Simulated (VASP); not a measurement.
Method: PBE GGA + U (Dudarev), VASP's PBE PAW potentials (set 64) (plane waves; VASP 6.6.1).

A VASP calculation is set up with these files.

INCAR:
```
NELM  =  100   ! most electronic steps
LDAUTYPE  =  2
ENCUT  =  400
LMAXMIX  =  4
ALGO  =  Normal   ! blocked Davidson
ISMEAR  =  -1
LORBIT  =  11   ! lm-projected
LDAU  =  .TRUE.
LDAUL  =  2 -1
LWAVE  =  .FALSE.
LREAL  =  .FALSE.   ! projection in real space or not
LCHARG  =  .FALSE.
LASPH  =  .TRUE.   ! aspherical one-centre terms
GGA  =  PE   ! PBE
ISPIN  =  2
LDAUJ  =  0 0
LDAUU  =  3.0 0
PREC  =  Accurate
SIGMA  =  0.1
EDIFF  =  1E-6   ! SCF stop (eV)
SYSTEM  =  FeO
ISIF  =  2   ! forces and stress, cell fixed
```

POSCAR:
```
FeO
1
    0.0000000000     2.1312150000     2.1312150000
    2.1312150000     0.0000000000     2.1312150000
    2.1312150000     2.1312150000     0.0000000000
Fe O
1 1
Direct
  0.0000000000   0.0000000000   0.0000000000
  0.5000000000   0.5000000000   0.5000000000
```

**KPOINTS**
```
Automatic mesh
0
Gamma
18 18 18
0 0 0
```

POTCAR, in this order: Fe O (PBE.64 set). Program: vasp_std. The INCAR's line for the spin-polarised start is left out here.

Output

OUTCAR:
```
 ion  position               nearest neighbor table
   1  0.000  0.000  0.000-   2 2.13   2 2.13   2 2.13   2 2.13   2 2.13   2 2.13
   2  0.500  0.500  0.500-   1 2.13   1 2.13   1 2.13   1 2.13   1 2.13   1 2.13
  LATTYP: Found a face centered cubic cell.
 ALAT       =     4.2624300000
 Subroutine PRICEL returns:
 Original cell was already a primitive cell.
 Subroutine GETGRP returns: Found 48 space group operations
The static configuration has the point symmetry O_h .
The dynamic configuration has the point symmetry O_h .
The overall configuration has the point symmetry O_h .
 Subroutine INISYM returns: Found 48 space group operations
 Subroutine IBZKPT returns following result:
 Found    195 irreducible k-points:

 Following reciprocal coordinates:
            Coordinates               Weight
  0.000000  0.000000  0.000000      1.000000
  0.055556  0.000000  0.000000      8.000000
  0.111111  0.000000  0.000000      8.000000
  0.166667  0.000000  0.000000      8.000000
  0.222222  0.000000  0.000000      8.000000
  0.277778  0.000000  0.000000      8.000000
  0.333333  0.000000  0.000000      8.000000
  0.388889  0.000000  0.000000      8.000000
  0.444444  0.000000  0.000000      8.000000
  0.500000  0.000000  0.000000      4.000000
  0.055556  0.055556  0.000000      6.000000
  0.111111  0.055556  0.000000     24.000000
  0.166667  0.055556  0.000000     24.000000
  0.222222  0.055556  0.000000     24.000000
  0.277778  0.055556  0.000000     24.000000
  0.333333  0.055556  0.000000     24.000000
  0.388889  0.055556  0.000000     24.000000
  0.444444  0.055556  0.000000     24.000000
  0.500000  0.055556  0.000000     24.000000
 -0.444444  0.055556  0.000000     24.000000
 -0.388889  0.055556  0.000000     24.000000
 -0.333333  0.055556  0.000000     24.000000
 -0.277778  0.055556  0.000000     24.000000
...
```

### OSZICAR
```
       N       E                     dE             d eps       ncg     rms          rms(c)
DAV:   1     0.660495535113E+02    0.66050E+02   -0.65604E+03 10841   0.109E+03
DAV:   2    -0.117777303114E+02   -0.77827E+02   -0.67623E+02 10756   0.229E+02
DAV:   3    -0.160243075220E+02   -0.42466E+01   -0.41906E+01 11715   0.635E+01
DAV:   4    -0.160602633734E+02   -0.35956E-01   -0.35943E-01 11115   0.579E+00
DAV:   5    -0.160605997936E+02   -0.33642E-03   -0.33642E-03 11470   0.577E-01    0.170E+01
DAV:   6    -0.137242482987E+02    0.23364E+01   -0.19039E+01 12898   0.786E+01    0.217E+01
DAV:   7    -0.134596720147E+02    0.26458E+00   -0.17826E+00 12687   0.331E+01    0.110E+01
DAV:   8    -0.134571509035E+02    0.25211E-02   -0.16889E-01 12370   0.437E+00    0.605E+00
DAV:   9    -0.134420259951E+02    0.15125E-01   -0.13499E-02 13185   0.177E+00    0.572E-01
DAV:  10    -0.134429247609E+02   -0.89877E-03   -0.49855E-03 12809   0.801E-01    0.993E-02
DAV:  11    -0.134429722297E+02   -0.47469E-04   -0.25669E-04 13057   0.305E-01    0.581E-02
DAV:  12    -0.134430009012E+02   -0.28672E-04   -0.19640E-05 10828   0.554E-02    0.281E-02
DAV:  13    -0.134430149307E+02   -0.14030E-04   -0.81081E-06 12164   0.362E-02    0.865E-03
DAV:  14    -0.134430163506E+02   -0.14199E-05   -0.19354E-06  8293   0.145E-02    0.205E-03
DAV:  15    -0.134430163017E+02    0.48927E-07   -0.13617E-07  5135   0.570E-03
   1 F= -.13443016E+02 E0= -.13422337E+02  d E =-.413582E-01  mag=     4.0006
```

**OUTCAR**
```
------------------------ aborting loop because EDIFF is reached ----------------------------------------
  FORCE on cell =-STRESS in cart. coord.  units (eV):
  Direction    XX          YY          ZZ          XY          YZ          ZX
  --------------------------------------------------------------------------------------
  Total        0.1277460      0.1277460      0.1277460     -0.0000000      0.0000000     -0.0000000
  in kB       10.5717299     10.5717299     10.5717299     -0.0000000      0.0000000     -0.0000000
  external PRESSURE =      10.5717299 kB  Pullay stress =       0.0000000 kB
  volume of cell :       19.36
      direct lattice vectors                 reciprocal lattice vectors
     0.000000000  2.131215000  2.131215000    -0.234607958  0.234607958  0.234607958
     2.131215000  0.000000000  2.131215000     0.234607958 -0.234607958  0.234607958
     2.131215000  2.131215000  0.000000000     0.234607958  0.234607958 -0.234607958
 POSITION                                       TOTAL-FORCE (eV/Angst)
 -----------------------------------------------------------------------------------
      0.00000      0.00000      0.00000        -0.000000     -0.000000     -0.000000
      2.13122      2.13122      2.13122         0.000000      0.000000      0.000000
 -----------------------------------------------------------------------------------
    total drift:                                0.000000      0.000000      0.000000
  FREE ENERGIE OF THE ION-ELECTRON SYSTEM (eV)
  ---------------------------------------------------
  free  energy   TOTEN  =       -13.4430163017 eV

  energy  without entropy=      -13.4016581095  energy(sigma->0) =      -13.42233721

 total charge

# of ion       s       p       d       tot
------------------------------------------
    1        0.301   0.388   6.101   6.790
    2        1.579   3.488   0.000   5.066
--------------------------------------------------
tot          1.880   3.875   6.101  11.857

 magnetization (x)

# of ion       s       p       d       tot
------------------------------------------
    1        0.026   0.021   3.710   3.757
    2        0.026   0.213   0.000   0.239
--------------------------------------------------
tot          0.052   0.234   3.710   3.996
```
(Selected blocks of OUTCAR.)

At this cut-off the stress carries a Pulay error, which pulls relaxed volumes low. The run has a spin-polarised start. With one Fe atom per cell, the order is ferromagnetic. Other spin orders were not tried in this run.

The structure comes from a computed database's FeO entry; how it stands against other phases isn't given here. The cell was not relaxed at this level. The run is one of a series of settings (LDAU = .TRUE., LDAUJ = 0 0, LDAUL = 2 -1, LDAUTYPE = 2, LDAUU = 3.0 0 against the base run), some of them coarse on purpose. A gapless solution with U can be a metastable orbital state.
